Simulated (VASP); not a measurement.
Method: PBEsol GGA, VASP's PBE PAW potentials (set 64) (plane waves; VASP).

Input for VASP

INCAR:
```
! general
SYSTEM   =  MnSi
PREC     =  Accurate
ENCUT    =  400
LREAL    =  F   ! projection in real space or not
LASPH    =  T
ICHARG   =  11

! electronic loop
EDIFF    =  1E-7   ! SCF stop (eV)
NELM     =  100
ALGO     =  Normal   ! blocked Davidson
LMAXMIX  =  4   ! l cut-off of mixed one-centre charges

! smearing
ISMEAR   =  0   ! Gaussian
SIGMA    =  0.05   ! width (eV)

! functional
GGA      =  PS

! spin
ISPIN    =  2   ! spin-polarised
MAGMOM   =  2.6 -0.2

! output
LWAVE    =  F
LCHARG   =  F
LORBIT   =  11   ! lm-projected
```

File POSCAR:
```
MnSi
2.6524270
  0.0000000000   0.9999999896   0.9999999896
  0.9999999896   0.0000000000   0.9999999896
  0.9999999896   0.9999999896   0.0000000000
Mn Si
1 1
direct
  1.0000000000   0.0000000000   0.0000000000
  0.2500000000   0.2500000000   0.2500000000
```

File KPOINTS:
```
k-points along high-symmetry lines
15
Line-mode
Reciprocal
  0.000000   0.000000   0.000000 ! GAMMA
 -0.500000  -0.500000   0.000000 ! X

 -0.500000  -0.500000   0.000000 ! X
 -0.375000  -0.375000   0.250000 ! U

 -0.375000   0.000000   0.375000 ! K
  0.000000   0.000000   0.000000 ! GAMMA

  0.000000   0.000000   0.000000 ! GAMMA
 -0.000000  -0.000000   0.500000 ! L

 -0.000000  -0.000000   0.500000 ! L
 -0.500000  -0.250000   0.250000 ! W

 -0.500000  -0.250000   0.250000 ! W
 -0.500000  -0.500000   0.000000 ! X
```

POTCAR, in this order: Mn_pv Si (PBE.64 set). Program: vasp_std. Read from the step before: CHGCAR.

Output

File OSZICAR:
```
       N       E                     dE             d eps       ncg     rms          rms(c)
DAV:   1     0.850371010196E+02    0.85037E+02   -0.88109E+03  5234   0.108E+03
DAV:   2    -0.111818835592E+02   -0.96219E+02   -0.92347E+02  4715   0.284E+02
DAV:   3    -0.136556076992E+02   -0.24737E+01   -0.24392E+01  5615   0.544E+01
DAV:   4    -0.136878985464E+02   -0.32291E-01   -0.32276E-01  5427   0.622E+00
DAV:   5    -0.136886698725E+02   -0.77133E-03   -0.77130E-03  5835   0.964E-01
DAV:   6    -0.136886980219E+02   -0.28149E-04   -0.28150E-04  5554   0.174E-01
DAV:   7    -0.136886992689E+02   -0.12470E-05   -0.12470E-05  5726   0.351E-02
DAV:   8    -0.136886993328E+02   -0.63966E-07   -0.63649E-07  5604   0.744E-03
   1 F= -.13688699E+02 E0= -.13687998E+02  d E =-.140247E-02  mag=     2.3358
```

### OUTCAR
```



 magnetization (x)

# of ion       s       p       d       tot
------------------------------------------
    1        0.056  -0.031   2.443   2.469
    2       -0.025  -0.180   0.000  -0.205
--------------------------------------------------
tot          0.032  -0.211   2.443   2.264
```
(Selected blocks of OUTCAR.)

File OUTCAR:
```
 val. band max:        4.7922126947   @ k =  -0.3839  -0.3839   0.2321

 cond. band min:       4.8283433901   @ k =  -0.3750   0.0000   0.3750



 spin component 1

 k-point     1 :       0.0000    0.0000    0.0000
  band No.  band energies     occupation
      1     -43.7262      1.00000
      2     -43.7262      1.00000
      3     -43.7262      1.00000
      4      -4.2846      1.00000
      5       2.3519      1.00000
      6       2.3519      1.00000
      7       2.3519      1.00000
      8       3.2839      1.00000
      9       3.2839      1.00000
     10      10.9527      0.00000
     11      10.9527      0.00000
     12      10.9527      0.00000
     13      12.3605      0.00000

 k-point     2 :      -0.0357   -0.0357    0.0000
  band No.  band energies     occupation
      1     -43.7268      1.00000
      2     -43.7266      1.00000
      3     -43.7266      1.00000
      4      -4.2607      1.00000
      5       2.3384      1.00000
      6       2.3584      1.00000
      7       2.3584      1.00000
      8       3.2757      1.00000
      9       3.2878      1.00000
     10      10.7371      0.00000
     11      10.7371      0.00000
     12      10.8212      0.00000
     13      12.2819      0.00000

 k-point     3 :      -0.0714   -0.0714    0.0000
  band No.  band energies     occupation
      1     -43.7273      1.00000
      2     -43.7270      1.00000
      3     -43.7270      1.00000
      4      -4.1891      1.00000
      5       2.2985      1.00000
      6       2.3788      1.00000
      7       2.3788      1.00000
      8       3.2520      1.00000
      9       3.2999      1.00000
     10      10.2892      0.00000
     11      10.2892      0.00000
     12      10.5092      0.00000
     13      12.0882      0.00000

 k-point     4 :      -0.1071   -0.1071    0.0000
  band No.  band energies     occupation
      1     -43.7275      1.00000
      2     -43.7272      1.00000
...
```

The density is held fixed in this step, so its total energy and stress have no physical meaning. The moments are sums over the k-points of the path, not over a regular mesh, so they aren't the crystal's true moments.

The bands are those of a metal: a band crosses the Fermi level. The "val. band max" and "cond. band min" are only the nearest filled and empty levels on the path, not the edges of a gap.

The structure was generated: MnSi was put into the zinc blende type (F-43m), which need not be its known phase. It was relaxed first, which changed the volume by -22 %.
